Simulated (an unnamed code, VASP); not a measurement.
# Al2SeS (Al2SSe 3 layers, AB) in two plane-wave programs

One calculation is typed for both programs; each brings its own data sets. How far apart do they land? The cell is taken from a series of runs on this material, whose earlier steps may have relaxed, scaled, displaced or heated it; both programs get it as it stands.

Method: plane waves, with VASP 6.6.1 beside it; PBE, spin-orbit coupling, in the unnamed code.

**1. Starting point**

The cell holds 12 atoms: 3 Se, 6 Al and 3 S. Cell: a = 3.639 Å, b = 3.639 Å, c = 38.830 Å, α = 90.0°, β = 90.0°, γ = 120.0°. Vacuum lies along c.

Coordinates:

```xyz
12
Lattice="3.6386 0.0000 0.0000 -1.8193 3.1511 0.0000 0.0000 0.0000 38.8304" Properties=species:S:1:pos:R:3
Se    0.0000    2.1007    9.0000
Se    1.8193    1.0504   17.0069
Se    0.0000    2.1007   25.0145
Al    3.6386    0.0000   10.2186
Al    3.6386    0.0000   12.7875
Al    0.0000    2.1007   18.2228
Al    0.0000    2.1007   20.7905
Al    3.6386    0.0000   26.2302
Al    3.6386    0.0000   28.7998
S     0.0000    2.1007   13.8146
S     1.8193    1.0504   21.8167
S     0.0000    2.1007   29.8304
```

**2. VASP: single point, PBE, spin-orbit coupling**

A single point takes one fixed geometry, so differences don't come from the geometry; what else differs is listed under the comparison.

Lines of VASP's logs that name or quote its potential files are left out.

INCAR

```
SYSTEM = Al2SeS
PREC = Accurate
ENCUT = 400
EDIFF = 1E-06
NELM = 200
ISMEAR = -1
SIGMA = 0.02585
LREAL = .FALSE.
ALGO = Normal
GGA = PE
LNONCOLLINEAR = .TRUE.
MAGMOM = 0 0 0 0 0 0 0 0 0 0 0 0 0 0 0 0 0 0 0 0 0 0 0 0 0 0 0 0 0 0 0 0 0 0 0 0
NBANDS = 78
GGA_COMPAT = .FALSE.
LASPH = .TRUE.
LSORBIT = .TRUE.
LORBIT = 11
LWAVE = .FALSE.
LCHARG = .FALSE.
ISIF = 2
LDIPOL = .TRUE.
IDIPOL = 3
DIPOL = 0.5 0.5 0.501
LVHAR = .TRUE.
EFERMI = MIDGAP
NELMDL = -8
KPAR = 2
```

POSCAR

```
Al2SeS
1.0
    3.6385796146      0.0000000000      0.0000000000
   -1.8192898073      3.1511023800      0.0000000000
    0.0000000000      0.0000000000     38.8304388023
Se Al S
3 6 3
Direct
    0.3333333333      0.6666666667      0.2317769327
    0.6666666666      0.3333333334      0.4379794732
    0.3333333333      0.6666666667      0.6441993829
    1.0000000000      0.0000000000      0.2631591042
    1.0000000000      0.0000000000      0.3293159851
    0.3333333333      0.6666666667      0.4692928394
    0.3333333333      0.6666666667      0.5354174804
    1.0000000000      0.0000000000      0.6755051255
    1.0000000000      0.0000000000      0.7416810628
    0.3333333333      0.6666666667      0.3557677635
    0.6666666666      0.3333333334      0.5618450710
    0.3333333333      0.6666666667      0.7682230673
```

KPOINTS

```
Automatic mesh
0
Gamma
12 12 1
0 0 0
```

The projector-augmented-wave data sets are Se, Al and S (PBE family, release 64).

The run is started by

```bash
mpirun -np 2 vasp_ncl
```

Numbers of over 12 decimals in the logs are rounded to 6 here.

What it wrote:

```text
[banner, memory and clock lines left out]
running    2 mpi-ranks, on    1 nodes
 distrk:  each k-point on    1 cores,    2 groups
 distr:  one band on    1 cores,    1 groups

 POSCAR found type information on POSCAR SeAlS
 POSCAR found :  3 types and      12 ions
 LDA part: xc-table for (Slater+PW92), standard interpolation
 POSCAR, INCAR and KPOINTS ok, starting setup
 FFT: planning ... GRIDC
 FFT: planning ... GRID_SOFT
 FFT: planning ... GRID
 WAVECAR not read
 entering main loop
       N       E                     dE             d eps       ncg     rms          rms(c)
DAV:   1     0.272559131218E+03    0.27256E+03   -0.16615E+04  4972   0.875E+02
DAV:   2    -0.162511985656E+02   -0.28881E+03   -0.27589E+03  6514   0.179E+02
DAV:   3    -0.541863060351E+02   -0.37935E+02   -0.37450E+02  5828   0.664E+01
DAV:   4    -0.559027152176E+02   -0.17164E+01   -0.17092E+01  6354   0.159E+01
DAV:   5    -0.559635398261E+02   -0.60825E-01   -0.60758E-01  6410   0.303E+00
DAV:   6    -0.559665830925E+02   -0.30433E-02   -0.30423E-02  6952   0.681E-01
DAV:   7    -0.559666991791E+02   -0.11609E-03   -0.11606E-03  6840   0.120E-01
DAV:   8    -0.559667036760E+02   -0.44968E-05   -0.44963E-05  6632   0.212E-02    0.128E+01
DAV:   9    -0.549039528636E+02    0.10628E+01   -0.17707E+00  5422   0.435E+00    0.831E+00
DAV:  10    -0.547385347461E+02    0.16542E+00   -0.12529E+00  5620   0.377E+00    0.225E+00
DAV:  11    -0.547263908475E+02    0.12144E-01   -0.11257E-01  5918   0.133E+00    0.129E+00
DAV:  12    -0.547242824076E+02    0.21084E-02   -0.29925E-02  5786   0.672E-01    0.505E-01
DAV:  13    -0.547230279697E+02    0.12544E-02   -0.38118E-03  5872   0.409E-01    0.273E-01
DAV:  14    -0.547232074086E+02   -0.17944E-03   -0.51990E-03  5788   0.256E-01    0.991E-02
[...]
DAV:  23    -0.547235751925E+02   -0.20462E-04   -0.86204E-07  4292   0.271E-03    0.269E-03
DAV:  24    -0.547235891221E+02   -0.13930E-04   -0.38535E-07  4130   0.238E-03    0.162E-03
DAV:  25    -0.547235975077E+02   -0.83855E-05   -0.31451E-07  3942   0.188E-03    0.147E-03
DAV:  26    -0.547236038142E+02   -0.63065E-05   -0.22321E-07  4022   0.181E-03    0.597E-04
DAV:  27    -0.547236067202E+02   -0.29061E-05   -0.13916E-07  3928   0.136E-03    0.431E-04
DAV:  28    -0.547236088949E+02   -0.21747E-05   -0.62039E-08  3378   0.913E-04    0.700E-04
DAV:  29    -0.547236107880E+02   -0.18931E-05   -0.56734E-08  3736   0.597E-04    0.502E-04
DAV:  30    -0.547236113765E+02   -0.58858E-06   -0.14491E-08  3396   0.461E-04
   1 F= -.54723611E+02 E0= -.54723611E+02  d E =-.193763E-13  mag=     0.0000    -0.0000    -0.0000
```

Parts of OUTCAR (step 2):

```text
ion  position               nearest neighbor table
   1  0.333  0.667  0.232-   4 2.43   4 2.43   4 2.43
   2  0.667  0.333  0.438-   6 2.43   6 2.43   6 2.43
   3  0.333  0.667  0.644-   8 2.43   8 2.43   8 2.43
   4  0.000  0.000  0.263-   1 2.43   1 2.43   1 2.43   5 2.57
   5  0.000  0.000  0.329-  10 2.34  10 2.34  10 2.34   4 2.57
   6  0.333  0.667  0.469-   2 2.43   2 2.43   2 2.43   7 2.57
   7  0.333  0.667  0.535-  11 2.34  11 2.34  11 2.34   6 2.57
   8  0.000  0.000  0.676-   3 2.43   3 2.43   3 2.43   9 2.57
   9  0.000  0.000  0.742-  12 2.34  12 2.34  12 2.34   8 2.57
  10  0.333  0.667  0.356-   5 2.34   5 2.34   5 2.34
  11  0.667  0.333  0.562-   7 2.34   7 2.34   7 2.34
  12  0.333  0.667  0.768-   9 2.34   9 2.34   9 2.34

  LATTYP: Found a hexagonal cell.
 ALAT       =     3.6385796146
 C/A-ratio  =    10.6718672986

 Subroutine GETGRP returns: Found  6 space group operations
 (whereof  6 operations were pure point group operations)

The static configuration has the point symmetry C_3v.

 Found     31 irreducible k-points:

   k-points           NKPTS =     31   k-points in BZ     NKDIM =     31   number of bands    NBANDS=     78

   dimension x,y,z NGX =    24 NGY =   24 NGZ =  256
   dimension x,y,z NGXF=    48 NGYF=   48 NGZF=  512

   ENCUT  =  400.0 eV  29.40 Ry    5.42 a.u.   5.93  5.93 63.32*2*pi/ulx,y,z

   NELECT =      54.0000    total number of electrons

 k-points in reciprocal lattice and weights: Automatic mesh
   0.00000000  0.00000000  0.00000000       0.007
   0.08333333  0.00000000  0.00000000       0.021
  -0.08333333 -0.00000000  0.00000000       0.021
   0.16666667  0.00000000  0.00000000       0.021
  -0.16666667  0.00000000  0.00000000       0.021
   0.25000000  0.00000000  0.00000000       0.021
  -0.25000000 -0.00000000  0.00000000       0.021
   0.33333333  0.00000000  0.00000000       0.021
  -0.33333333 -0.00000000  0.00000000       0.021
[...]
-0.33333333 -0.25000000  0.00000000       0.042
   0.33333333  0.33333333  0.00000000       0.014

 dipolmoment           0.000000      0.000000      0.008781 electrons x Angstroem

 average (electrostatic) potential at core
       1 -57.4799       2 -57.4513       3 -57.4150       4 -79.7965       5 -80.1472
       6 -79.7557       7 -80.0976       8 -79.7185       9 -80.0491      10 -91.1796
      11 -91.1283      12 -91.0652

 E-fermi :   0.9038

 k-point     1 :       0.0000    0.0000    0.0000
  band No.  band energies     occupation
    ...
     50      -0.3560      1.00000
     51      -0.3205      1.00000
     52      -0.3205      1.00000
     53       0.1168      1.00000
     54       0.1168      1.00000
     55       2.8375      0.00000
     56       2.8375      0.00000
     57       3.0410      0.00000
     58       3.0410      0.00000
     59       3.2583      0.00000
    ...

 k-point     2 :       0.0833    0.0000    0.0000
  band No.  band energies     occupation
    ...
     50      -0.5094      1.00000
     51      -0.2849      1.00000
     52      -0.2651      1.00000
     53       0.1244      1.00000
     54       0.1378      1.00000
     55       3.2210      0.00000
     56       3.2326      0.00000
     57       3.3931      0.00000
     58       3.4035      0.00000
     59       3.5975      0.00000
    ...

 k-point     3 :      -0.0833   -0.0000    0.0000
  band No.  band energies     occupation
    ...
     50      -0.5094      1.00000
     51      -0.2849      1.00000
     52      -0.2651      1.00000
     53       0.1244      1.00000
     54       0.1378      1.00000
     55       3.2210      0.00000
     56       3.2326      0.00000
     57       3.3931      0.00000
     58       3.4035      0.00000
     59       3.5975      0.00000
    ...

  Total        3.0964237      3.0964237      2.9726682     -0.0000000      0.0000000      0.0000000
  in kB       11.1430548     11.1430548     10.6976979     -0.0000000      0.0000000      0.0000000
  external PRESSURE =      10.9946025 kB  Pullay stress =       0.0000000 kB

  energy-cutoff  :      400.00
  volume of cell :      445.21
      direct lattice vectors                 reciprocal lattice vectors
     3.638579615  0.000000000  0.000000000     0.274832519  0.158674629  0.000000000
    -1.819289807  3.151102380  0.000000000     0.000000000  0.317349257  0.000000000
     0.000000000  0.000000000 38.830438802     0.000000000  0.000000000  0.025752993

 POSITION                                       TOTAL-FORCE (eV/Angst)
 -----------------------------------------------------------------------------------
     -0.00000      2.10073      9.00000         0.000000      0.000000     -0.099246
      1.81929      1.05037     17.00694         0.000000     -0.000000      0.001906
     -0.00000      2.10073     25.01454        -0.000000      0.000000      0.005023
      0.00000      0.00000     10.21858         0.000000      0.000000     -0.053547
      0.00000      0.00000     12.78748         0.000000      0.000000      0.018359
     -0.00000      2.10073     18.22285        -0.000000     -0.000000     -0.008594
     -0.00000      2.10073     20.79050         0.000000     -0.000000      0.026955
      0.00000      0.00000     26.23016         0.000000     -0.000000     -0.000419
      0.00000      0.00000     28.79980        -0.000000      0.000000      0.079103
     -0.00000      2.10073     13.81462         0.000000      0.000000     -0.021220
      1.81929      1.05037     21.81669         0.000000      0.000000     -0.018608
     -0.00000      2.10073     29.83044         0.000000     -0.000000      0.070287
 -----------------------------------------------------------------------------------
    total drift:                                0.000002     -0.000001     -0.000504

  FREE ENERGIE OF THE ION-ELECTRON SYSTEM (eV)
  ---------------------------------------------------
  free  energy   TOTEN  =       -54.7236113765 eV

  energy  without entropy=      -54.7236113765  energy(sigma->0) =      -54.72361138

 vacuum level on the upper side and lower side of the slab         5.845         5.706

 Spin-Orbit-Coupling matrix elements
 Ion:    1  E_soc:     -0.0355874
 Ion:    2  E_soc:     -0.0355595
 Ion:    3  E_soc:     -0.0355656
 Ion:    4  E_soc:     -0.0002105
 Ion:    5  E_soc:     -0.0001182
 Ion:    6  E_soc:     -0.0002106
 Ion:    7  E_soc:     -0.0001183
 Ion:    8  E_soc:     -0.0002106
 Ion:    9  E_soc:     -0.0001183
 Ion:   10  E_soc:     -0.0016816
 Ion:   11  E_soc:     -0.0016804
 Ion:   12  E_soc:     -0.0016807

 total charge
# of ion       s       p       d       tot
------------------------------------------
    1        1.460   2.438   0.032   3.931
    2        1.461   2.440   0.033   3.935
    3        1.461   2.440   0.033   3.935
    4        0.414   0.365   0.000   0.779
    5        0.403   0.353   0.000   0.756
    6        0.414   0.366   0.000   0.780
    7        0.403   0.353   0.000   0.756
    8        0.414   0.366   0.000   0.780
    9        0.403   0.352   0.000   0.755
   10        1.334   2.434   0.000   3.768
   11        1.334   2.434   0.000   3.769
   12        1.333   2.433   0.000   3.766
--------------------------------------------------
tot         10.837  16.775   0.099  27.710

 magnetization (x)
# of ion       s       p       d       tot
------------------------------------------
    1       -0.000   0.000   0.000  -0.000
    2        0.000   0.000   0.000   0.000
    3        0.000   0.000   0.000   0.000
    4       -0.000   0.000   0.000  -0.000
    5        0.000   0.000   0.000   0.000
    6        0.000   0.000   0.000   0.000
    7        0.000   0.000   0.000   0.000
    8        0.000   0.000   0.000   0.000
    9        0.000   0.000   0.000   0.000
   10        0.000   0.000   0.000   0.000
   11        0.000   0.000   0.000   0.000
   12        0.000   0.000   0.000   0.000
--------------------------------------------------
tot         -0.000   0.000   0.000  -0.000

 magnetization (y)
# of ion       s       p       d       tot
------------------------------------------
    1       -0.000   0.000   0.000   0.000
    2        0.000   0.000   0.000   0.000
    3       -0.000   0.000   0.000  -0.000
    4        0.000   0.000   0.000   0.000
    5        0.000   0.000   0.000   0.000
    6        0.000   0.000   0.000   0.000
    7        0.000   0.000   0.000   0.000
    8        0.000   0.000   0.000   0.000
    9        0.000   0.000   0.000   0.000
   10        0.000   0.000   0.000   0.000
   11        0.000   0.000   0.000   0.000
   12        0.000   0.000   0.000   0.000
--------------------------------------------------
tot         -0.000   0.000   0.000   0.000

 magnetization (z)
# of ion       s       p       d       tot
------------------------------------------
    1        0.000   0.000   0.000   0.000
    2       -0.000   0.000   0.000   0.000
    3       -0.000   0.000   0.000  -0.000
    4       -0.000   0.000   0.000  -0.000
    5        0.000  -0.000   0.000   0.000
    6        0.000   0.000   0.000   0.000
    7        0.000   0.000   0.000   0.000
    8        0.000  -0.000   0.000   0.000
    9       -0.000   0.000   0.000  -0.000
   10        0.000  -0.000   0.000  -0.000
   11        0.000  -0.000   0.000  -0.000
   12        0.000   0.000   0.000   0.000
--------------------------------------------------
tot          0.000  -0.000   0.000   0.000

[... 3 further parts left out ...]
```

(Continued in part 2 of 2.)

[Lines on the potential files, build, host, timing and source positions are cut from VASP's logs without a mark.]

[Logs are printed without paths, hosts, clocks, repeated set-up lines and the standing remarks that a program may print on its own settings, such as how far it seeks lower states.]

[Hosts, paths, dates, database ids (printed as entryN), source tags and the programs' standing remarks are cut or masked in the printed files.]

[VASP runs that did not converge can be left out without a line of their own.]
